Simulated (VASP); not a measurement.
Input:

```
HgTe
1.0
    0.00000     3.18378     3.29157
    3.32323     0.00000     3.29157
    3.32323     3.18378     0.00000
Hg Te
1 1
Cartesian
  0.00000   0.00000   0.00000
  1.69315   1.59189   1.64579
```

These are PBE GGA, VASP's PBE PAW potentials (set 64) (plane waves; VASP) values and carry that method's errors. Run with 400 eV cut-off, 6×6×6 Γ-centred mesh, Gaussian smearing of 0.050 eV, potentials Hg Te.

Task: Give the force on each atom (eV/Å).

Result: 
```csv
atom,Fx,Fy,Fz
Hg1,0.115,0.000,0.000
Te2,-0.115,0.000,0.000
```

Task: Give the stress tensor in GPa (positive for a compressed cell).

Result: 
```
 2.02   0.00   0.00
 0.00   2.53  -0.41
 0.00  -0.41   2.18
```
The pressure is its mean diagonal, 2.24 GPa.

The compound is HgTe in the zinc blende structure. The cell was not relaxed at this level, atoms are displaced from their ideal sites.
